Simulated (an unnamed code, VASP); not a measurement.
Two plane-wave programs on LiSi2C2

Contents of INCAR:

```
SYSTEM = LiSi2C2
  PREC = Accurate
  ENCUT = 600
  EDIFF = 1E-6
  ISMEAR = 0
  SIGMA = 0.1
  LREAL = .FALSE.
  LASPH = .TRUE.
  NELM = 60
  ALGO = Normal
  ISIF = 3
  LWAVE = .FALSE.
  LCHARG = .FALSE.
  GGA = PE
  IBRION = 2
  NSW = 90
  EDIFFG = -0.04
```

The input KPOINTS:

```
Automatic mesh
0
G
  6 6 4
  0 0 0
```

The input POSCAR:

```
LiSi2C2
1.0
    2.9203300000     -2.0546970600      0.0000000000
    2.9203300000      2.0546970600      0.0000000000
    0.0000000000      0.0000000000      4.1093941300
Li Si C
1 2 2
Direct
    0.8582508400      0.8582508400      0.5297740000
    0.5000000000      0.5000000000      0.2797740000
    0.5000000000      0.5000000000      0.7202260000
    0.1839420200      0.8160579800      0.0000000000
    0.8160579800      0.1839420200      0.0000000000
```

Input for the unnamed code:

```yaml
crystal:
  lattice:
    - [2.92033, -2.05469706, 0.0]
    - [2.92033, 2.05469706, 0.0]
    - [0.0, 0.0, 4.10939413]
  atoms:
    - { symbol: Li, position: [0.85825084, 0.85825084, 0.529774] }
    - { symbol: Si, position: [0.5, 0.5, 0.279774] }
    - { symbol: Si, position: [0.5, 0.5, 0.720226] }
    - { symbol: C, position: [0.18394202, 0.81605798, 0.0] }
    - { symbol: C, position: [0.81605798, 0.18394202, 0.0] }
basis:
  ecutwfc: 420
kpoints:
  mp_grid: { grid: [6, 6, 4] }
hamiltonian:
  xc: pbe
scf:
  occupations: { method: gaussian, width: 0.1 }
  lower_state_search: "off"
output:
  forces: true
  stress: true
  eigenvalues: true
relax:
  adjacent_minimum: "off"
  f_tol: 0.04
  max_steps: 70
  cell: { stress_tol: 0.4 }
```

Alike in both runs: task relaxation of cell and atoms; functional PBE; k mesh 6 × 6 × 4; occupations gaussian, width 0.1 eV; no spin polarisation.

|  | VASP | unnamed code |
| --- | --- | --- |
| version | VASP 6.6.1 | unnamed code |
| potentials or method | VASP PAW PBE potentials, release 64 (Li_sv, Si, C) | scalar-relativistic, plane waves, PAW |
| plane-wave cutoff (eV) | 600 | 420 |
| valence electrons in the cell | 19 | 19 |

```tsv
	VASP	unnamed code	unnamed code less VASP
gap on the k mesh at the Fermi level, each at its own relaxed structure (eV)	none	none	-
relaxed volume (Å³/atom)	15.06	13.63	-1.427
relaxed cell length with the largest relative difference (Å)	4.550	5.193	+0.6433
energy change over the relaxation (meV/atom)	-876	-1037	-161.2
```

A gap of «none» marks a metal or a gap that the smearing closes. One of these differences is far larger than is usual between the two programs; its cause wasn't traced.

Caveats: the k mesh is coarse (spacing up to 0.38 Å⁻¹), so the values aren't converged; the cutoff is under 1.25 times the usual one of these potentials, so pressure, stress and relaxed cells hold a basis-set (Pulay) error (VASP); the volume moved by over 15 % (VASP).

Cost of the runs:

|  | unnamed code | VASP |
| --- | --- | --- |
| wall time | 6.1 min | not given |
| run on | 1 thread | 1 core |
| processor | Arm Neoverse N1 | Intel Xeon Platinum 8559C (Emerald Rapids) |
| launch command | `dft run input.yaml --threads 1 --pin off --max-ram 2560MiB --backend cpu --events-out ev --progress --plain --runs-dir out` | `mpirun -np 1 vasp_std > vasp.out` |

Each run was timed once on a host shared with other jobs, which can slow it. The unnamed code's time covers its whole relaxation, of 38 steps. The unnamed code was a development build. These times show the scale of the cost.
